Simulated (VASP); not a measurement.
All values below come from PBEsol GGA, VASP's PBE PAW potentials (set 64) (plane waves; VASP).

A VASP calculation is set up with these files.

### KPOINTS
```
k-points along high-symmetry lines
15
Line-mode
Reciprocal
  0.000000   0.000000   0.000000 ! GAMMA
  0.500000   0.000000   0.500000 ! X

  0.500000   0.000000   0.500000 ! X
  0.625000   0.250000   0.625000 ! U

  0.375000   0.375000   0.750000 ! K
  0.000000   0.000000   0.000000 ! GAMMA

  0.000000   0.000000   0.000000 ! GAMMA
  0.500000   0.500000   0.500000 ! L

  0.500000   0.500000   0.500000 ! L
  0.500000   0.250000   0.750000 ! W

  0.500000   0.250000   0.750000 ! W
  0.500000   0.000000   0.500000 ! X
```

### INCAR
```
ALGO = Normal
SIGMA = 0.05
LCHARG = .FALSE.
GGA = PS
PREC = Accurate
LMAXMIX = 4   ! l cut-off of mixed one-centre charges
LWAVE = .FALSE.
SYSTEM = PbSe
LORBIT = 11   ! lm-projected
LASPH = .TRUE.   ! aspherical one-centre terms
EDIFF = 1E-7   ! SCF stop (eV)
ICHARG = 11
ISMEAR = 0
NELM = 100   ! most electronic steps
LREAL = .FALSE.   ! projection in real space or not
ENCUT = 400   ! plane-wave cut-off (eV)
```

### POSCAR
```
PbSe
1
    0.0000000000     3.0499386908     3.0499386908
    3.0499386908     0.0000000000     3.0499386908
    3.0499386908     3.0499386908     0.0000000000
Pb Se
1 1
Direct
  0.0000000000   0.0000000000   0.0000000000
  0.5000000000   0.5000000000   0.5000000000
```

POTCAR, in this order: Pb_d Se (PBE.64 set). Program: vasp_std. Read from the step before: CHGCAR.

The resulting files:

**OUTCAR**
```
 ion  position               nearest neighbor table
   1  0.000  0.000  0.000-   2 3.05   2 3.05   2 3.05   2 3.05   2 3.05   2 3.05
   2  0.500  0.500  0.500-   1 3.05   1 3.05   1 3.05   1 3.05   1 3.05   1 3.05
  LATTYP: Found a face centered cubic cell.
 ALAT       =     6.0998773816
 Subroutine PRICEL returns:
 Original cell was already a primitive cell.
 Subroutine GETGRP returns: Found 48 space group operations
The static configuration has the point symmetry O_h .
The dynamic configuration has the point symmetry O_h .
 Subroutine INISYM returns: Found 48 space group operations
   k-points           NKPTS =     90   k-points in BZ     NKDIM =     90   number of bands    NBANDS=     14
   number of dos      NEDOS =    301   number of ions     NIONS =      2
   total plane-waves  NPLWV =  21952
   dimension x,y,z NGX =    28 NGY =   28 NGZ =   28
   dimension x,y,z NGXF=    56 NGYF=   56 NGZF=   56
   ions per type =               1   1
   PREC   = accura    normal or accurate (medium, high low for compatibility)
   ISTART =      0    job   : 0-new  1-cont  2-samecut
   ICHARG =     11    charge: 1-file 2-atom 10-const
   ISPIN  =      1    spin polarized calculation?
   LNONCOLLINEAR =      F non collinear calculations
   LSORBIT =      F    spin-orbit coupling
   INIWAV =      1    electr: 0-lowe 1-rand  2-diag
   ENCUT  =  400.0 eV  29.40 Ry    5.42 a.u.   7.03  7.03  7.03*2*pi/ulx,y,z
   NELM   =    100;   NELMIN=  2; NELMDL= -5     # of ELM steps
   EDIFF  = 0.1E-06   stopping-criterion for ELM
   LREAL  =      F    real-space projection
   NLSPLINE    = F    spline interpolate recip. space projectors
   LMAXMIX     =    4 max onsite mixed and CHGCAR
   VOSKOWN=      0    Vosko Wilk Nusair interpolation
   EDIFFG = 0.1E-05   stopping-criterion for IOM
   NSW    =      0    number of steps for IOM
   NBLOCK =      1;   KBLOCK =      1    inner block; outer block
   IBRION =     -1    ionic relax: 0-MD 1-quasi-New 2-CG
   NFREE  =      0    steps in history (QN), initial steepest desc. (CG)
   ISIF   =      2    stress and relaxation
   ISYM   =      2    0-nonsym 1-usesym 2-fastsym
   TEIN   =    0.0    initial temperature
   TEBEG  =    0.0;   TEEND  =   0.0 temperature during run
...
```

**OSZICAR**
```
       N       E                     dE             d eps       ncg     rms          rms(c)
DAV:   1     0.142676447934E+03    0.14268E+03   -0.84399E+03  2558   0.120E+03
DAV:   2     0.103093322443E+01   -0.14165E+03   -0.13878E+03  2718   0.321E+02
DAV:   3    -0.927481853803E+01   -0.10306E+02   -0.10120E+02  3336   0.939E+01
DAV:   4    -0.948531768174E+01   -0.21050E+00   -0.21010E+00  2806   0.166E+01
DAV:   5    -0.949234696685E+01   -0.70293E-02   -0.70292E-02  3408   0.277E+00
DAV:   6    -0.949274845958E+01   -0.40149E-03   -0.40149E-03  3382   0.571E-01
DAV:   7    -0.949275277875E+01   -0.43192E-05   -0.43189E-05  3548   0.498E-02
DAV:   8    -0.949275283632E+01   -0.57575E-07   -0.57426E-07  3096   0.684E-03
   1 F= -.94927528E+01 E0= -.94927141E+01  d E =-.775469E-04
```

OUTCAR:
```
 val. band max:        5.0502633345   @ k =   0.5000   0.5000   0.5000

 cond. band min:       5.2170886062   @ k =   0.5000   0.5000   0.5000



 k-point     1 :       0.0000    0.0000    0.0000
  band No.  band energies     occupation
      1     -11.7220      2.00000
      2     -11.7220      2.00000
      3     -11.7220      2.00000
      4     -11.7209      2.00000
      5     -11.7209      2.00000
      6      -8.6551      2.00000
      7      -1.2731      2.00000
      8       3.1233      2.00000
      9       3.1233      2.00000
     10       3.1233      2.00000
     11       9.7417      0.00000
     12       9.7417      0.00000
     13       9.7417      0.00000
     14      11.4671      0.00000

 k-point     2 :       0.0357    0.0000    0.0357
  band No.  band energies     occupation
      1     -11.7223      2.00000
      2     -11.7218      2.00000
      3     -11.7215      2.00000
      4     -11.7215      2.00000
      5     -11.7207      2.00000
      6      -8.6417      2.00000
      7      -1.3209      2.00000
      8       3.1031      2.00000
      9       3.1031      2.00000
     10       3.2065      2.00000
     11       9.4532      0.00000
     12       9.7133      0.00000
     13       9.7133      0.00000
     14      11.3259      0.00000

 k-point     3 :       0.0714    0.0000    0.0714
  band No.  band energies     occupation
      1     -11.7243      2.00000
      2     -11.7230      2.00000
      3     -11.7200      2.00000
      4     -11.7199      2.00000
      5     -11.7199      2.00000
      6      -8.6013      2.00000
      7      -1.4514      2.00000
      8       3.0440      2.00000
      9       3.0440      2.00000
     10       3.4371      2.00000
     11       8.7864      0.00000
     12       9.6516      0.00000
     13       9.6516      0.00000
     14      11.0163      0.00000

 k-point     4 :       0.1071    0.0000    0.1071
  band No.  band energies     occupation
      1     -11.7288      2.00000
...
```

The density is held fixed in this step, so its total energy and stress have no physical meaning. Unless said otherwise, spin-orbit coupling is left out, though it shifts the bands of the heavy elements here.

The compound is PbSe in the rock salt structure. It was relaxed first.
